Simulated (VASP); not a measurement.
These are PBE GGA, VASP's PBE PAW potentials (set 64) (plane waves; VASP) values and carry that method's errors.

VASP ran on this input.

File KPOINTS:
```
Automatic mesh
0
gamma
  1 1 1
0 0 0
```

**INCAR**
```
ALGO = Fast
EDIFF = 1E-6
ENCUT = 400
GGA = PE
ISMEAR = 0
ISPIN = 2
ISYM = 0
LASPH = .True.
LCHARG = .False.
LHYPERFINE = .True.
LMAXMIX = 4
LORBIT = 11
LREAL = Auto
LWAVE = .True.
MAGMOM = 63*0.0159
NELECT = 253.0
NELM = 100
NELMIN = 4
NUPDOWN = 1
PREC = Normal
SIGMA = 0.05
SYSTEM = C31GeSi31
```

**POSCAR**
```
C31GeSi31
1
    8.7583314357     0.0000000000     0.0000000000
    0.0000000000     8.7583314357     0.0000000000
    0.0000000000     0.0000000000     8.7583314357
Si C Ge
31 31 1
Direct
  0.4991670555   0.9986989864   0.9982365103
  0.7483136419   0.2500556763   0.9972801392
  0.7485581760   0.9983490303   0.2513891444
  0.0014851847   0.9994433555   0.9984601880
  0.2474046155   0.2471489575   0.9974262620
  0.5014062903   0.4998505995   0.9966103396
  0.7510116378   0.7511796165   0.9977172322
  0.2477367305   0.9985460102   0.2490671248
  0.4898998354   0.2407132261   0.2414320439
  0.7587111373   0.5106244449   0.2413410251
  0.5012167914   0.9977033768   0.4987709746
  0.7585520783   0.2406575365   0.5100617794
  0.7509250958   0.9985074980   0.7522757423
  0.0020751000   0.5018539001   0.9978789016
  0.2486902427   0.7498383578   0.9978941443
  0.0027539109   0.2500092487   0.2515837020
  0.2461754711   0.5002975393   0.2496009691
  0.5008309801   0.7528897513   0.2495256775
  0.0017543584   0.9986763163   0.5006968726
  0.2457232518   0.2480867319   0.4993033610
  0.7504601271   0.7529350597   0.4991502291
  0.2485885114   0.9987524063   0.7513240599
  0.5007067321   0.2480181282   0.7541921752
  0.7504267496   0.5003067769   0.7537751997
  0.0021874252   0.7511258993   0.2488853596
  0.0033390901   0.4997919917   0.4984876603
  0.2488917092   0.7501819329   0.4999446362
  0.0024141820   0.2471613829   0.7525901318
  0.2482297397   0.5009693654   0.7518286868
  0.5000684366   0.7502613459   0.7511600777
  0.0021471018   0.7498023232   0.7512207412
  0.6260021730   0.1258400333   0.1261348707
  0.8738743079   0.3734106278   0.1261175857
  0.8738568978   0.1257946303   0.3738965208
  0.1245065855   0.1247145602   0.1251887039
  0.3749302836   0.3762250438   0.1246275183
  0.6237281306   0.6250148289   0.1249474499
  0.8749149195   0.8753657970   0.1250213379
  0.3751385019   0.1246549843   0.3763817152
  0.8750446518   0.6250735584   0.3762461636
  0.6236419200   0.1246353235   0.6248229494
  0.8753153502   0.3762239496   0.6249882870
  0.8747294074   0.1247558305   0.8755140103
  0.1245113918   0.6251202703   0.1239771412
  0.3745887004   0.8751757374   0.1239907208
  0.1253118179   0.3748535601   0.3748980106
  0.3722528410   0.6280325503   0.3681691118
  0.6249891897   0.8747773629   0.3749598548
  0.1243554703   0.1234021026   0.6251989488
  0.3712491145   0.3674089406   0.6287893904
  0.6317764540   0.6280759661   0.6276695893
  0.8759974273   0.8751665407   0.6253901861
  0.3747105560   0.1234290003   0.8755637304
  0.6250829341   0.3749489996   0.8745996405
  0.8759882042   0.6251732631   0.8754153212
  0.1247157720   0.8748656922   0.3749640958
  0.1256058168   0.6245370039   0.6245702610
  0.3751724752   0.8743703012   0.6247976874
  0.1245207642   0.3746580415   0.8754058103
  0.3753990598   0.6246369225   0.8744009447
  0.6249265792   0.8749144055   0.8752835109
  0.1250953177   0.8744623832   0.8748485383
  0.5032345942   0.4964270160   0.4967603013
```

POTCAR, in this order: Si C Ge (PBE.64 set). Program: vasp_gam. Read from the step before: WAVECAR.

At this cut-off the stress carries a Pulay error, which pulls relaxed volumes low. The cell is charged, with a uniform compensating background.  The supercell is sampled at Γ alone, which is coarse: total energies, pressure and levels can be off, energies of defects by several tenths of an eV.

**Question.** Predict the energy per atom (σ→0) and pressure.

**Answer.** 
```
Quantity                       Result
---------------------  --------------
energy per atom (σ→0)  -7.217 eV/atom
pressure                     1.71 GPa
```

File OSZICAR:
```
       N       E                     dE             d eps       ncg     rms          rms(c)
DAV:   1    -0.454696664879E+03   -0.45470E+03   -0.55401E-06   656   0.520E-03    0.135E-03
RMM:   2    -0.454696664803E+03    0.76026E-07   -0.79484E-07   412   0.219E-03    0.777E-04
RMM:   3    -0.454696664791E+03    0.12016E-07   -0.33527E-07   472   0.114E-03    0.328E-04
RMM:   4    -0.454696664795E+03   -0.39472E-08   -0.54440E-08   275   0.581E-04
   1 F= -.45469666E+03 E0= -.45469607E+03  d E =-.119220E-02  mag=     1.0000
```

The cell is a supercell with a defect, built from SiC (zinc blende): Ge_Si-vac_C, charge -1. The total moment is held at 1 μB by NUPDOWN, and the unpaired spin is spread over the whole cell rather than held at the defect.
